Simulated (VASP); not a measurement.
These are HSE06 screened hybrid, VASP's PBE PAW potentials (set 64) (plane waves; VASP) values and carry that method's errors.

Input for VASP

### POSCAR
```
Zn36FO35
1
    4.9323206973    -8.5430314063     0.0000000000
    4.9323206973     8.5430314063     0.0000000000
    0.0000000000     0.0000000000    10.5847754337
Zn O F
36 35 1
Direct
  0.2208747787   0.1106597391   0.2492693049
  0.1104278504   0.2218889448   0.0011766183
  0.2204174946   0.1103791001   0.7523334957
  0.1094156219   0.2212254196   0.5019590052
  0.2207595434   0.4435128135   0.2490956895
  0.1114814943   0.5561867393   0.0012025642
  0.2205813388   0.4434011346   0.7521527654
  0.1114149355   0.5552865732   0.5009598555
  0.2222961128   0.7778315460   0.2505563094
  0.1114509992   0.8886078566   0.0013364413
  0.2222005590   0.7777603854   0.7508982779
  0.1112442298   0.8890745203   0.5010025377
  0.5563008914   0.1105266979   0.2494271675
  0.4435353174   0.2202768266   0.9997067612
  0.5565238061   0.1102654053   0.7522797654
  0.4340482687   0.2014668151   0.5073878004
  0.5558415679   0.4445117785   0.2297053368
  0.4435066430   0.5565848591   0.9997513732
  0.5557529059   0.4444815357   0.7519219348
  0.4341488761   0.5651431978   0.5068742327
  0.5563083670   0.7790748066   0.2493004717
  0.4439413621   0.8885928862   0.0013842442
  0.5563804946   0.7791859080   0.7520779169
  0.4444786119   0.8886323067   0.5009917478
  0.8886765585   0.1109622557   0.2504911717
  0.7779948563   0.2218763574   0.0013446154
  0.8887565020   0.1110224365   0.7512313576
  0.7781856429   0.2215428769   0.5019877889
  0.8896640612   0.4436682379   0.2491994390
  0.7798978896   0.5566193176   0.9996572271
  0.8897473492   0.4433739848   0.7522645156
  0.7993327053   0.5661859242   0.5072428844
  0.8896403140   0.7793361165   0.2491837767
  0.7779726881   0.8894259896   0.0012081083
  0.8896762170   0.7795800703   0.7522519261
  0.7781026073   0.8896202324   0.5019744723
  0.2215104675   0.1116404269   0.4391514933
  0.1105996317   0.2219383850   0.1903869225
  0.2217151663   0.1108113315   0.9407041912
  0.1108948590   0.2220786901   0.6905284545
  0.2214731629   0.4428186273   0.4389913133
  0.1114349070   0.5560274279   0.1904530511
  0.2217413157   0.4441694294   0.9405464826
  0.1111796471   0.5555112900   0.6897521200
  0.2221492571   0.7776106269   0.4403196392
  0.1114395441   0.8888312308   0.1905781768
  0.2222913642   0.7778282214   0.9396763427
  0.1111199732   0.8889549805   0.6897843252
  0.5565355737   0.1112769109   0.4392655387
  0.4437245098   0.2208224005   0.1911595585
  0.5557850772   0.1107713122   0.9406476501
  0.4443889484   0.2221739423   0.6920032789
  0.4437440035   0.5561558679   0.1911961372
  0.5556806525   0.4444947334   0.9416942523
  0.4444504659   0.5553056384   0.6916085592
  0.5565220758   0.7780362996   0.4391386477
  0.4441203335   0.8887156140   0.1906332694
  0.5557752472   0.7782641262   0.9404955149
  0.4444520463   0.8888285347   0.6898041769
  0.8884327603   0.1107074466   0.4399465831
  0.7778587003   0.2220991568   0.1905195603
  0.8887992409   0.1110689198   0.9399609720
  0.7777384737   0.2221728866   0.6905589157
  0.8887793183   0.4431616903   0.4390780438
  0.7795593760   0.5564678222   0.1911034931
  0.8891968416   0.4441373140   0.9406521570
  0.7779828135   0.5556173741   0.6918363983
  0.8887165224   0.7786040900   0.4390688711
  0.7778415469   0.8890873010   0.1904031212
  0.8892721301   0.7783785150   0.9406401611
  0.7777162296   0.8888680183   0.6905415019
  0.5559203545   0.4443908217   0.4385982244
```

**KPOINTS**
```
K-points
0
Gamma
 1 1 1
0 0 0
```

INCAR:
```
SYSTEM=Zn36FO35
PREC=Normal; ENCUT=400; LREAL=Auto
LASPH=.TRUE.; ISYM=0; NELECT=651.0
EDIFF=1E-5; NELM=50; NELMIN=4
ALGO=Normal; LMAXMIX=4
ISMEAR=0; SIGMA=0.05
GGA=PE; LHFCALC=.TRUE.; AEXX=0.25
HFSCREEN=0.2; PRECFOCK=Fast
ISPIN=2; MAGMOM=72*0.0139; NUPDOWN=1
ISIF=0
LWAVE=.FALSE.; LCHARG=.FALSE.; LORBIT=10
```

POTCAR, in this order: Zn O F (PBE.64 set). Program: vasp_gam. Read from the step before: WAVECAR.

Output of the run:

File OSZICAR:
```
       N       E                     dE             d eps       ncg     rms          rms(c)
DAV:   1    -0.400274428921E+03   -0.40027E+03   -0.23507E+01  1923   0.426E+01    0.103E+01
DAV:   2    -0.400096607051E+03    0.17782E+00   -0.11565E+01  1872   0.142E+01    0.347E+00
DAV:   3    -0.400127770573E+03   -0.31164E-01   -0.94588E-01  2010   0.428E+00    0.194E+00
DAV:   4    -0.400132481721E+03   -0.47111E-02   -0.15461E-01  1776   0.965E-01    0.110E+00
DAV:   5    -0.400127895305E+03    0.45864E-02   -0.63772E-03  2004   0.388E-01    0.651E-01
DAV:   6    -0.400125954935E+03    0.19404E-02   -0.12844E-03  2325   0.172E-01    0.388E-01
DAV:   7    -0.400125424568E+03    0.53037E-03   -0.96969E-04  1860   0.806E-02    0.234E-01
DAV:   8    -0.400125247719E+03    0.17685E-03   -0.21257E-04  1767   0.421E-02    0.136E-01
DAV:   9    -0.400125178274E+03    0.69445E-04   -0.59520E-05  1497   0.372E-02    0.800E-02
DAV:  10    -0.400125153479E+03    0.24796E-04   -0.43405E-05  1236   0.201E-02    0.481E-02
DAV:  11    -0.400125143662E+03    0.98164E-05   -0.24439E-05  1020   0.168E-02
   1 F= -.40012514E+03 E0= -.40012514E+03  d E =-.161824E-07  mag=     1.0000
```

**OUTCAR**
```
------------------------ aborting loop because EDIFF is reached ----------------------------------------
  volume of cell :      892.02
      direct lattice vectors                 reciprocal lattice vectors
     4.932320697 -8.543031406  0.000000000     0.101372159 -0.058527234  0.000000000
     4.932320697  8.543031406  0.000000000     0.101372159  0.058527234  0.000000000
     0.000000000  0.000000000 10.584775434     0.000000000  0.000000000  0.094475316
  FREE ENERGIE OF THE ION-ELECTRON SYSTEM (eV)
  ---------------------------------------------------
  free  energy   TOTEN  =      -400.1251436622 eV

  energy  without entropy=     -400.1251436460  energy(sigma->0) =     -400.12514365

  exchange ACFDT corr.  =         0.00000000  see jH, gK, PRB 81, 115126

 total charge

# of ion       s       p       d       tot
------------------------------------------
    1        0.429   0.454   9.925  10.808
    2        0.430   0.449   9.922  10.802
    3        0.428   0.452   9.923  10.803
    4        0.429   0.449   9.923  10.801
    5        0.429   0.454   9.925  10.808
    6        0.430   0.449   9.922  10.802
    7        0.428   0.452   9.923  10.803
    8        0.433   0.449   9.920  10.802
    9        0.429   0.453   9.924  10.806
   10        0.430   0.449   9.922  10.802
   11        0.426   0.450   9.923  10.799
   12        0.433   0.449   9.920  10.802
   13        0.429   0.454   9.925  10.808
   14        0.431   0.446   9.921  10.798
   15        0.428   0.452   9.923  10.803
   16        0.446   0.428   9.915  10.789
   17        0.443   0.436   9.919  10.797
   18        0.431   0.446   9.921  10.798
   19        0.427   0.448   9.922  10.797
   20        0.446   0.428   9.916  10.789
   21        0.429   0.454   9.925  10.808
   22        0.430   0.449   9.922  10.802
   23        0.428   0.452   9.923  10.803
   24        0.433   0.448   9.920  10.802
   25        0.430   0.454   9.924  10.807
   26        0.430   0.449   9.923  10.802
   27        0.428   0.454   9.924  10.806
   28        0.429   0.449   9.923  10.800
   29        0.429   0.454   9.925  10.808
   30        0.431   0.446   9.921  10.799
   31        0.428   0.452   9.923  10.803
   32        0.446   0.428   9.915  10.789
   33        0.429   0.454   9.925  10.808
   34        0.430   0.449   9.923  10.802
   35        0.428   0.452   9.923  10.803
   36        0.429   0.449   9.923  10.801
   37        1.586   3.491   0.000   5.077
   38        1.585   3.493   0.000   5.078
   39        1.584   3.493   0.000   5.077
   40        1.584   3.493   0.000   5.076
   41        1.586   3.491   0.000   5.077
   42        1.585   3.493   0.000   5.078
   43        1.584   3.493   0.000   5.077
   44        1.584   3.490   0.000   5.074
   45        1.585   3.488   0.000   5.072
   46        1.585   3.493   0.000   5.078
   47        1.584   3.491   0.000   5.075
   48        1.584   3.490   0.000   5.074
   49        1.586   3.491   0.000   5.077
   50        1.586   3.492   0.000   5.079
   51        1.584   3.493   0.000   5.077
   52        1.587   3.489   0.000   5.076
   53        1.586   3.492   0.000   5.079
   54        1.586   3.485   0.000   5.070
   55        1.587   3.489   0.000   5.076
   56        1.586   3.491   0.000   5.077
   57        1.585   3.493   0.000   5.078
   58        1.584   3.493   0.000   5.077
   59        1.584   3.490   0.000   5.074
   60        1.583   3.493   0.000   5.076
   61        1.585   3.493   0.000   5.078
   62        1.584   3.492   0.000   5.076
   63        1.584   3.493   0.000   5.077
   64        1.586   3.491   0.000   5.077
   65        1.586   3.492   0.000   5.079
   66        1.584   3.493   0.000   5.077
   67        1.587   3.489   0.000   5.076
   68        1.586   3.491   0.000   5.077
   69        1.585   3.493   0.000   5.078
   70        1.584   3.493   0.000   5.077
   71        1.584   3.493   0.000   5.077
   72        1.787   4.383   0.000   6.170
--------------------------------------------------
tot         72.789 142.726 357.193 572.708

 magnetization (x)

# of ion       s       p       d       tot
------------------------------------------
    1        0.005   0.002  -0.000   0.007
    2        0.007  -0.000  -0.001   0.006
    3        0.003   0.002  -0.000   0.004
    4        0.005  -0.000  -0.000   0.004
    5        0.005   0.002  -0.000   0.007
    6        0.007  -0.000  -0.001   0.006
    7        0.003   0.002  -0.000   0.004
    8        0.007   0.000  -0.000   0.006
    9        0.004   0.002  -0.000   0.006
   10        0.007  -0.000  -0.001   0.006
   11        0.002   0.002  -0.000   0.003
   12        0.007   0.000  -0.000   0.006
   13        0.005   0.002  -0.000   0.007
...
```
(Selected blocks of OUTCAR.)

The cell is charged, with a uniform compensating background. The supercell is sampled at Γ alone, which is coarse: total energies, pressure and levels can be off, energies of defects by several tenths of an eV.

The cell is a supercell with a defect, built from ZnO (wurtzite): F_O, charge -2. F on an O site is a single donor, so at this charge three electrons sit in conduction-band states spread over the whole cell, as the small, even site moments show. This is not a bound charge state of the defect, and its energy depends on the cell's size. The cell's shape comes from a PBE relaxation.
